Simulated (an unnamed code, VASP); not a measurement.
# In40O59F (partly crystallised In2O3) in two plane-wave programs, part 2 of 2

Aim: how closely do two programs agree when they are given the same cell, functional and k mesh? Of the first pair: The structure shown is the start of the unnamed-code relaxation below; VASP solves that cell, so the two are compared at the walk's first step.

VASP 6.6.1 and the unnamed code.

So far. Step 3 (VASP: single point, revPBE, start cell, pair 1): The run ends at a pressure of 0.38 GPa, with forces up to 2.2 eV/Å.

## Step 4: Differences

Known differences besides the potentials themselves: the cutoff is 420 eV in the unnamed code and 520 eV in VASP (PREC = Accurate, projectors in real space); the unnamed code makes its cores anew for this functional, VASP keeps those of its PBE data sets. Total energies have different zeros and are not compared.

Forces on 9 of the 100 atoms, those with the largest forces and the largest differences (eV/Å; atoms numbered as in POSCAR):

| atom | unnamed code x, y, z | VASP x, y, z |
| --- | --- | --- |
| In1 | 0.658, 0.502, -0.480 | 0.666, 0.488, -0.465 |
| In13 | -0.872, -1.347, 1.405 | -0.909, -1.370, 1.424 |
| In16 | 0.776, 1.410, 1.411 | 0.787, 1.411, 1.428 |
| In23 | -1.608, 1.222, -0.439 | -1.629, 1.241, -0.457 |
| In40 | -0.034, -1.413, -1.690 | -0.022, -1.413, -1.683 |
| O52 | 0.879, 0.137, -0.328 | 0.877, 0.143, -0.350 |
| O56 | 0.027, 0.078, -0.042 | 0.041, 0.097, -0.081 |
| O78 | 0.250, -0.613, -0.392 | 0.255, -0.615, -0.395 |
| O80 | 0.028, 0.133, 0.146 | 0.013, 0.105, 0.116 |

The forces differ by 12 meV/Å r.m.s., which is 4.0 % of the r.m.s. force of 0.303 eV/Å (both taken over all components).

## Step 5: unnamed code: relaxation, revPBE

This run makes the geometry at which the two programs are then compared.

The structure compared here is the end of the unnamed-code relaxation.

This is the run of step 2 again, met here at its other cell.

## Step 6: VASP: single point, revPBE, relaxed atoms in a fixed cell, pair 2

The same cell, functional, mesh and smearing now go to VASP, with its own data sets.

Input file INCAR:

```
SYSTEM = In40O59F
PREC = Accurate
ENCUT = 520
EDIFF = 1E-06
NELM = 120
ISMEAR = 0
SIGMA = 0.025
LREAL = Auto
ALGO = Normal
GGA = RE
NBANDS = 512
LORBIT = 11
LWAVE = .FALSE.
LCHARG = .FALSE.
ISIF = 2
LASPH = .TRUE.
GGA_COMPAT = .FALSE.
NCORE = 2
```

Input file POSCAR:

```
In40O59F
1.0
   11.1777700000      0.0000000000      0.0000000000
    0.0000000000     11.1777700000      0.0000000000
    0.0000000000      0.0000000000     11.1777700000
In O F
40 59 1
Direct
    0.5914300000      0.1406300000      0.5748300000
    0.8029300000      0.3530400000      0.3921100000
[... 1 atom line left out ...]
    0.1259600000      0.8572300000      0.5808700000
[... 1 atom line left out ...]
    0.0561900000      0.8530200000      0.8714100000
[... 1 atom line left out ...]
    0.4776700000      0.3982500000      0.6490500000
[... 4 atom lines left out ...]
    0.3372400000      0.8606800000      0.9628100000
[... 2 atom lines left out ...]
    0.5076000000      0.1476900000      0.8692200000
    0.7356900000      0.8770800000      0.7271800000
[... 1 atom line left out ...]
    0.5591200000      0.6428800000      0.8182300000
[... 1 atom line left out ...]
    0.4217400000      0.1540500000      0.1423300000
    0.6416800000      0.8927200000      0.0090300000
    0.2563000000      0.1292100000      0.6857800000
[... 2 atom lines left out ...]
    0.4985900000      0.8996100000      0.2985700000
[... 2 atom lines left out ...]
    0.3323300000      0.3859900000      0.9413200000
[... 2 atom lines left out ...]
    0.2238600000      0.6047300000      0.7565100000
    0.3261900000      0.1421900000      0.4175900000
    0.1871300000      0.1150400000      0.9602400000
[... 1 atom line left out ...]
    0.8400100000      0.1110500000      0.9155700000
[... 1 atom line left out ...]
    0.6341500000      0.6451000000      0.5312800000
[... 1 atom line left out ...]
    0.4197300000      0.8739800000      0.5683400000
    0.2163200000      0.7221500000      0.9076900000
    0.7383800000      0.0145200000      0.5941700000
[... 4 atom lines left out ...]
    0.4935400000      0.2876300000      0.0131300000
    0.3349200000      0.0277200000      0.2658400000
[... 3 atom lines left out ...]
    0.1802100000      0.9925900000      0.7997700000
[... 3 atom lines left out ...]
    0.3894600000      0.8109700000      0.1515500000
    0.4969800000      0.0180300000      0.4585900000
[... 4 atom lines left out ...]
    0.6596200000      0.0227300000      0.8686600000
[... 4 atom lines left out ...]
    0.1634600000      0.9358700000      0.0302800000
    0.2914900000      0.7468900000      0.6365900000
[... 4 atom lines left out ...]
    0.5644200000      0.7783700000      0.6535200000
    0.0526800000      0.7347500000      0.7166300000
[... 2 atom lines left out ...]
    0.7310800000      0.7417100000      0.8534200000
    0.3150500000      0.2256800000      0.8375700000
    0.3926600000      0.0432400000      0.9827000000
    0.3750100000      0.7739300000      0.3964700000
    0.6419900000      0.7845300000      0.3764600000
    0.5778400000      0.0205000000      0.1637200000
    0.5867100000      0.2635700000      0.7398700000
[... 5 atom lines left out ...]
    0.3855300000      0.2334800000      0.5765700000
[... 1 atom line left out ...]
    0.2570300000      0.9960900000      0.5434600000
[... 2 atom lines left out ...]
    0.6341100000      0.3048200000      0.4966900000
    0.2516300000      0.2442500000      0.0864100000
[... 1 atom line left out ...]
    0.0894500000      0.2255400000      0.6715700000
    0.5014800000      0.7894700000      0.9223500000
[... 1 atom line left out ...]
    0.4551900000      0.0257200000      0.7105500000
```

Input file KPOINTS:

```
Automatic mesh
0
Gamma
1 1 1
0 0 0
```

PAW data sets: In_d, O and F (PBE family, release 64).

The run is started by

```
$ mpirun -np 8 vasp_gam
```

Numbers of over 12 decimals in the logs are rounded to 6 here.

Output:

```text
[banner, memory and clock lines left out]
running    8 mpi-ranks, on    1 nodes
[...]
[... a notice as in an earlier step ...]

 LDA part: xc-table for (Slater+PW92), standard interpolation
 POSCAR, INCAR and KPOINTS ok, starting setup
[...]
entering main loop
       N       E                     dE             d eps       ncg     rms          rms(c)
DAV:   1     0.217501126580E+05    0.21750E+05   -0.37261E+05  1024   0.277E+03
DAV:   2     0.608140439473E+04   -0.15669E+05   -0.15158E+05  1024   0.875E+02
DAV:   3     0.574223394249E+03   -0.55072E+04   -0.51753E+04  1040   0.391E+02
DAV:   4    -0.550293434000E+03   -0.11245E+04   -0.10904E+04  1384   0.175E+02
[...]
DAV:  17    -0.511532914426E+03   -0.20805E-04   -0.46016E-05  1016   0.233E-02    0.136E-02
DAV:  18    -0.511532921178E+03   -0.67526E-05   -0.18754E-05  1312   0.124E-02    0.667E-03
DAV:  19    -0.511532920908E+03    0.27078E-06   -0.27561E-06   784   0.470E-03
   1 F= -.51153292E+03 E0= -.51152587E+03  d E =-.141047E-01
```

From OUTCAR (step 6):

```text
  FREE ENERGIE OF THE ION-ELECTRON SYSTEM (eV)
  ---------------------------------------------------
  free  energy   TOTEN  =      -511.5329209076 eV

  energy  without entropy=     -511.5188161680  energy(sigma->0) =     -511.52586854
```

The run ends at a pressure of 0.48 GPa, with forces up to 0.050 eV/Å.

## Step 7: Differences

The largest component of a force difference here is 37 meV/Å.

## Step 8: Outcome

| Quantity | Value |
| --- | --- |
| r.m.s. force difference (single point, revPBE, start cell, pair 1) | 4.0 % of the r.m.s. force |
| r.m.s. force difference (single point, revPBE, relaxed atoms in a fixed cell, pair 2) | 12 meV/Å |

What this shows: The r.m.s. force difference is 4.0 % of the r.m.s. force (single point, revPBE, start cell, pair 1), beyond the 3 % picked in this series as the mark of a large difference. What causes the difference of the single point, revPBE, start cell, pair 1 pair stays open here. Such differences can come from data sets, numerical settings and the points named under the comparisons, not from the functional's error against experiment.

[Lines on the potential files, build, host, timing and source positions are cut from VASP's logs without a mark.]

[Logs are printed without paths, hosts, clocks, repeated set-up lines and the standing remarks that a program may print on its own settings, such as how far it seeks lower states.]

[Hosts, paths, dates, database ids (printed as entryN), source tags and the programs' standing remarks are cut or masked in the printed files.]

[VASP runs that did not converge can be left out without a line of their own.]
